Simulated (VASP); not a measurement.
# LaP (P4/mmm) in VASP: further runs, part 2 of 2

VASP 6.6.1. Earlier steps stand in the parts before.

## (4) Relaxation of cell and atoms, PBE, target pressure 25 GPa, at which the enthalpy is minimised

This run uses another cell than the first one, of 19.30 Å³/atom, 1.013 times its volume.

Input file INCAR:

```
SYSTEM = LaP
PREC = Accurate
ENCUT = 600
EDIFF = 1E-6
ISMEAR = 0
SIGMA = 0.05
LREAL = .False.
LASPH = .True.
NELM = 80
ALGO = Fast
ISIF = 3
LWAVE = .False.
LCHARG = .False.
GGA = PE
IBRION = 2
NSW = 80
EDIFFG = -0.005
PSTRESS = 250.0
```

Input file KPOINTS:

```
Automatic mesh
0
Gamma
  12 12 14
  0 0 0
```

Input file POSCAR:

```
LaP
1.0
    3.6713932124      0.0000000000      0.0000000000
    0.0000000000      3.6713932124      0.0000000000
    0.0000000000      0.0000000000      2.8636867056
La P
1 1
Direct
    0.0000000000      0.0000000000      0.0000000000
    0.5000000000      0.5000000000      0.5000000000
```

Potentials or basis: VASP PAW PBE potentials, release 64 (La, P).

Run with:

```
> cat potpaw_PBE.64/La/POTCAR potpaw_PBE.64/P/POTCAR > POTCAR
> mpirun -np 1 vasp_std > vasp.out
```

OUTCAR:

```text
SYSTEM = LaP
   PREC = Accurate
   ENCUT = 600
   EDIFF = 1E-6
   ISMEAR = 0
   LREAL = .False.
   LASPH = .True.
   NELM = 80
   ISIF = 3
   GGA = PE
   IBRION = 2
   NSW = 80
   EDIFFG = -0.005
   PSTRESS = 250.0

 ion  position               nearest neighbor table
   1  0.000  0.000  0.000-   2 2.96   2 2.96   2 2.96   2 2.96   2 2.96   2 2.96   2 2.96   2 2.96

   2  0.500  0.500  0.500-   1 2.96   1 2.96   1 2.96   1 2.96   1 2.96   1 2.96   1 2.96   1 2.96

  LATTYP: Found a simple tetragonal cell.
 ALAT       =     3.6713932124
 C/A-ratio  =     0.7800000000

  Lattice vectors:

 A1 = (   3.6713932124,   0.0000000000,   0.0000000000)
 A2 = (   0.0000000000,   3.6713932124,   0.0000000000)
 A3 = (   0.0000000000,   0.0000000000,   2.8636867056)

Analysis of symmetry for initial positions (statically):
=====================================================================
 Subroutine PRICEL returns:
 Original cell was already a primitive cell.

 Routine SETGRP: Setting up the symmetry group for a
 simple tetragonal supercell.

 Subroutine GETGRP returns: Found 16 space group operations
 (whereof 16 operations were pure point group operations)
 out of a pool of 16 trial point group operations.

The static configuration has the point symmetry D_4h.

Analysis of symmetry for dynamics (positions and initial velocities):
=====================================================================
 Subroutine PRICEL returns:
 Original cell was already a primitive cell.

 Routine SETGRP: Setting up the symmetry group for a
 simple tetragonal supercell.

 Subroutine GETGRP returns: Found 16 space group operations
 (whereof 16 operations were pure point group operations)
 out of a pool of 16 trial point group operations.

The dynamic configuration has the point symmetry D_4h.

 Subroutine INISYM returns: Found 16 space group operations
 (whereof 16 operations are pure point group operations),
 and found     1 'primitive' translations
[... 142 lines left out ...]
  ext. energy  EPLUGINS =         0.00000000
  ---------------------------------------------------
  free energy    TOTEN  =       -11.93248277 eV

  energy without entropy =      -11.93169522  energy(sigma->0) =      -11.93208899

------------------------ aborting loop because EDIFF is reached ----------------------------------------

  FORCE on cell =-STRESS in cart. coord.  units (eV):
  Direction    XX          YY          ZZ          XY          YZ          ZX
  --------------------------------------------------------------------------------------
  -------------------------------------------------------------------------------------
  Total        3.7165583      3.7165583      8.7419238      0.0000000     -0.0000000      0.0000000
  in kB      154.2638725    154.2638725    362.8526460      0.0000000     -0.0000000      0.0000000
  external PRESSURE =     -26.2065363 kB  Pullay stress =     250.0000000 kB
[... 97 lines left out ...]
  energy  without entropy=      -11.8708429298  energy(sigma->0) =      -11.87125356

  enthalpy is  TOTEN    =        -6.0506264620 eV   P V=        5.8210377367

[... ionic steps 4 to 12 ...]

--------------------------------------- Ionic step       13  -------------------------------------------

 number of electron      15.9999999 magnetization

------------------------ aborting loop because EDIFF is reached ----------------------------------------
[... 71 lines left out ...]
--------------------------------------- Ionic step       15  -------------------------------------------

 number of electron      15.9999998 magnetization

 Free energy of the ion-electron system (eV)
  ---------------------------------------------------
  ext. energy  EPLUGINS =         0.00000000
  ---------------------------------------------------
  free energy    TOTEN  =       -12.00301675 eV

  energy without entropy =      -12.00217678  energy(sigma->0) =      -12.00259677

 E-fermi :  11.6673     XC(G=0): -11.4683

 val. band max:       11.6652477951   @ k =   0.5000   0.0000   0.5000
 cond. band min:      11.6777643183   @ k =   0.5000   0.2500   0.1429
 fundamental gap:      0.0125165233
 Fermi energy:        11.6673325416

 k-point     1 :       0.0000    0.0000    0.0000
  band No.  band energies     occupation
      1     -20.8095      2.00000
      2      -4.1137      2.00000
      3      -4.1137      2.00000
      4      -2.8723      2.00000
      5       0.2907      2.00000
      6       9.6733      2.00000
      7      10.1916      2.00000
      8      11.2295      2.00000
      9      11.2295      2.00000
     10      13.0250      0.00000
     11      14.2418      0.00000
     12      14.2418      0.00000
[... 331 lines left out ...]
 k-point    24 :       0.4167    0.3333    0.0000
  band No.  band energies     occupation
      1     -20.5465      2.00000
      2      -5.5036      2.00000
      3      -5.0933      2.00000
      4      -2.6320      2.00000
      5       1.2979      2.00000
      6       8.8017      2.00000
      7       9.8557      2.00000
      8      11.8312      0.00000
      9      12.5964      0.00000
     10      13.8551      0.00000
     11      14.0226      0.00000
     12      14.5896      0.00000

 [... further k-points ...]
[... 5 lines left out ...]
  --------------------------------------------------------------------------------------
  -------------------------------------------------------------------------------------
  Total        5.9403341      5.9403341      5.9483757      0.0000000      0.0000000      0.0000000
  in kB      249.9564769    249.9564769    250.2948515      0.0000000      0.0000000      0.0000000
  external PRESSURE =       0.0692684 kB  Pullay stress =     250.0000000 kB
[... 21 lines left out ...]
  energy  without entropy=      -12.0021767842  energy(sigma->0) =      -12.00259677

  enthalpy is  TOTEN    =        -6.0616482934 eV   P V=        5.9413684537

 reached required accuracy - stopping structural energy minimisation
```

OSZICAR:

```text
N       E                     dE             d eps       ncg     rms          rms(c)
DAV:   1     0.135266924199E+03    0.13527E+03   -0.66154E+03  5424   0.215E+03
DAV:   2    -0.311609169444E+00   -0.13558E+03   -0.13158E+03  7664   0.271E+02
DAV:   3    -0.112494612473E+02   -0.10938E+02   -0.10493E+02  7800   0.115E+02
[... 178 lines left out ...]
DAV:   1    -0.120030429827E+02    0.37692E-02   -0.89817E-04  6976   0.379E-01    0.297E-02
RMM:   2    -0.120030198129E+02    0.23170E-04   -0.47928E-05  6636   0.117E-01    0.148E-02
RMM:   3    -0.120030152562E+02    0.45567E-05   -0.38782E-05  6501   0.849E-02    0.246E-03
RMM:   4    -0.120030163468E+02   -0.10905E-05   -0.84156E-06  4120   0.349E-02    0.148E-03
RMM:   5    -0.120030167471E+02   -0.40029E-06   -0.11731E-06  3725   0.214E-02
  15 F= -.60616483E+01 E0= -.60612283E+01  d E =-.259861E-05
```

Run time: 18 min. Hardware: 1 thread of Intel Xeon Platinum 8375C at 2.90GHz (Ice Lake), shared host; peak memory 0.34 GiB.

What came out:

| Item | Value |
| --- | --- |
| Free energy | -12.0030 eV |
| Relaxed volume | 19.04 Å³/atom |
| Relaxed cell | a = 3.533 Å, b = 3.533 Å, c = 3.050 Å, α = 90.00°, β = 90.00°, γ = 90.00° |
| Space group after relaxing (to 0.05 Å) | P4/mmm (No. 123) |
| Energy change on relaxing (the enthalpy is what falls) | -35.3 meV/atom |
| Ionic steps | 15 |
| Pressure after relaxing | 25.0 GPa |
| Band gap on the k mesh | none (metal or under the smearing width) |

Step by step:
```tsv
step	energy change (eV)	largest force (eV/Å)	pressure (GPa)	volume (Å³)
1	0.0000	0.0000	22.38	38.60
2	0.1810	0.0000	31.80	36.68
3	0.0608	0.0000	28.23	37.31
4	0.0694	0.0000	28.53	37.25
5	-0.2256	0.0000	20.72	39.17
6	-0.0761	0.0000	24.78	38.11
7	-0.0734	0.0000	24.86	38.10
8	-0.0685	0.0000	25.06	38.06
9	-0.0682	0.0000	25.05	38.06
10	-0.0675	0.0000	25.08	38.06
11	-0.0677	0.0000	25.08	38.06
12	-0.0680	0.0000	25.07	38.06
13	-0.0681	0.0000	25.07	38.06
14	-0.0743	0.0000	24.89	38.10
15	-0.0705	0.0000	25.01	38.08
```

Final structure:
```cif
data_structure
_symmetry_space_group_name_H-M 'P 1'
_symmetry_Int_Tables_number 1
_cell_length_a 3.5334
_cell_length_b 3.5334
_cell_length_c 3.0498
_cell_angle_alpha 90.000
_cell_angle_beta 90.000
_cell_angle_gamma 90.000
_cell_volume 38.08
loop_
_atom_site_label
_atom_site_type_symbol
_atom_site_fract_x
_atom_site_fract_y
_atom_site_fract_z
_atom_site_occupancy
La1 La 0.00000 0.00000 0.00000 1
P1 P 0.50000 0.50000 0.50000 1
```

Levels at points of the mesh, in eV from the Fermi level:
```tsv
k point	band 5	band 6	band 7	band 8	band 9	band 10	band 11	band 12
(0.00, 0.00, 0.00)	-11.38	-1.99	-1.48	-0.44	-0.44	1.36	2.57	2.57
(0.50, 0.00, 0.00)	-8.75	-4.95	-2.62	-0.46	0.37	1.51	2.49	2.53
(0.50, 0.50, 0.00)	-10.99	-1.69	-1.69	-0.18	1.18	2.50	2.50	3.13
(0.00, 0.00, 0.50)	-8.46	-5.37	-2.14	-2.14	0.37	1.31	2.71	2.74
(0.50, 0.00, 0.50)	-10.03	-2.90	-1.98	-0.54	0.00	0.94	1.87	2.48
(0.50, 0.50, 0.50)	-8.58	-5.60	-5.40	-5.40	2.73	2.99	2.99	3.20
```

Caveat: the cell is relaxed towards a set pressure, so the enthalpy falls and the energy may rise.

## (5) Summary

```csv
task,cell,cutoff (eV),target pressure,gap on the mesh (eV),pressure (GPa)
single point,"P4/mmm, 19.05 Å³/atom",520,-,none,24.8
single point,"P4/mmm, 18.01 Å³/atom",520,-,none,34.9
relaxation of cell and atoms,relaxed to 25 GPa,600,25 GPa,none,25.0
```

Alike in all rows: level PBE; potentials or basis VASP PAW PBE potentials, release 64 (La, P); no spin polarisation; k mesh 12 × 12 × 14; smearing gaussian 0.05 eV.

Caveats: so large a pressure means that the cell lies far from this level's equilibrium, or that cutoff or potentials fall short (some runs); the pressure on the cell as given is tens of GPa (some runs); the cell is relaxed towards a set pressure, so the enthalpy falls and the energy may rise (some runs).

Absolute energies hang on the potentials; compare differences alone.
